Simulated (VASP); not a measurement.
```xyz
8
Lattice="4.7320 0.0000 0.0000 0.0000 4.7320 0.0000 0.0000 0.0000 4.7320" Properties=species:S:1:pos:R:3 pbc="T T T"
V      2.3660     1.1830     0.0000
V      2.3660     3.5490     0.0000
V      1.1830     0.0000     2.3660
V      3.5490     0.0000     2.3660
V      0.0000     2.3660     1.1830
V      0.0000     2.3660     3.5490
Ge     2.3660     2.3660     2.3660
Ge     0.0000     0.0000     0.0000
```

All values below come from r2SCAN meta-GGA, VASP's PBE PAW potentials (set 64) (plane waves; VASP). Run with 400 eV cut-off, 7×7×7 Γ-centred mesh, tetrahedra with Blöchl corrections, potentials V_sv Ge_d.

The run started spin-polarised and ended ferromagnetic, with 1.74 μB per cell (about 0.25 μB on each V). Real V3Ge is a superconductor without magnetic order, so this moment is a failing of the r2SCAN description, and the density of states below (both spins summed) belongs to that magnetic solution.

Tabulate the total density of states (states/eV per cell) against energy (eV; zero at the valence-band maximum or, without a gap, the Fermi level).

(E (eV), DOS (states/eV)): (-9.92, 1.78); (-9.72, 3.15); (-9.61, 5.04); (-9.41, 5.39); (-9.20, 0.71); (-9.10, 0.18); (-8.89, 0.00); (-8.68, 0.00); (-8.58, 0.00); (-8.37, 0.00); (-8.27, 0.00); (-8.06, 0.00); (-7.86, 0.00); (-7.75, 0.00); (-7.55, 0.00); (-7.34, 0.00); (-7.24, 0.00); (-7.03, 0.00); (-6.83, 0.00); (-6.72, 0.00); (-6.52, 0.00); (-6.31, 0.00); (-6.21, 0.00); (-6.00, 0.00); (-5.90, 0.10); (-5.69, 0.65); (-5.48, 2.25); (-5.38, 3.43); (-5.17, 5.49); (-4.97, 3.93); (-4.86, 3.02); (-4.66, 1.77); (-4.45, 1.48); (-4.35, 1.65); (-4.14, 2.45); (-3.94, 5.37); (-3.83, 5.92); (-3.62, 5.33); (-3.42, 3.91); (-3.31, 4.40); (-3.11, 6.95); (-3.01, 6.69); (-2.80, 4.12); (-2.59, 3.17); (-2.49, 2.51); (-2.28, 4.27); (-2.08, 7.88); (-1.97, 10.5); (-1.77, 11.6); (-1.56, 9.31); (-1.46, 7.31); (-1.25, 8.36); (-1.04, 5.50); (-0.94, 6.43); (-0.73, 8.25); (-0.53, 10.8); (-0.42, 13.0); (-0.22, 13.2); (-0.12, 11.7); (0.09, 7.79); (0.30, 2.98); (0.40, 2.76); (0.61, 3.30); (0.81, 4.57); (0.92, 5.00); (1.12, 5.53); (1.33, 6.11); (1.43, 5.97); (1.64, 6.82); (1.85, 8.77); (1.95, 9.88); (2.16, 12.8); (2.26, 12.8)
The table stops here because the run held only 63 bands: higher up the computed curve falls to zero for want of bands, not because of a gap, and from about 2 eV up some states may already be missing.
Within 2 eV below the Fermi level the largest weight inside VASP's projection spheres is V d.

The structure comes from a computed database's V3Ge entry (Pm-3n); how it stands against other phases isn't given here. It was relaxed first.
